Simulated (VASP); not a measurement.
Level of theory: PBEsol GGA, VASP's PBE PAW potentials (set 64) (plane waves; VASP).

VASP ran on this input.

File POSCAR:
```
ErN
1
    0.0000000000     2.3945860528     2.3945860528
    2.3945860528     0.0000000000     2.3945860528
    2.3945860528     2.3945860528     0.0000000000
Er N
1 1
Direct
  0.0000000000   0.0000000000   0.0000000000
  0.5000000000   0.5000000000   0.5000000000
```

File KPOINTS:
```
Automatic mesh
0
Gamma
12 12 12
0 0 0
```

**INCAR**
```
# general
SYSTEM =ErN
PREC   =Accurate
ENCUT  =520
LREAL  =F
LASPH  =T

# electronic loop
EDIFF  =1E-8
NELM   =100
ALGO   =Normal
LMAXMIX=6

# smearing
ISMEAR =1
SIGMA  =0.1

# functional
GGA    =PS

# ions
IBRION =1
NSW    =30
ISIF   =2
EDIFFG =-0.001

# output
LWAVE  =F
LCHARG =F
```

POTCAR, in this order: Er_3 N (PBE.64 set). Program: vasp_std.

What will the output report for the number of irreducible k-points (NKPTS), largest plane-wave count, number of space-group operations, FFT grid (NGX, NGY, NGZ)?

| Quantity | Value |
|---|---|
| number of irreducible k-points (NKPTS) | 72 |
| largest plane-wave count | 754 |
| number of space-group operations | 48 |
| FFT grid (NGX, NGY, NGZ) | 28 × 28 × 28 |

The structure comes from a computed database's ErN entry (Fm-3m); how it stands against other phases isn't given here. It was relaxed first. The start is the result of an earlier pass. The 4f electrons are frozen in the core of the lanthanide potential, so 4f levels, which can set the real gap, and their magnetism are missing.
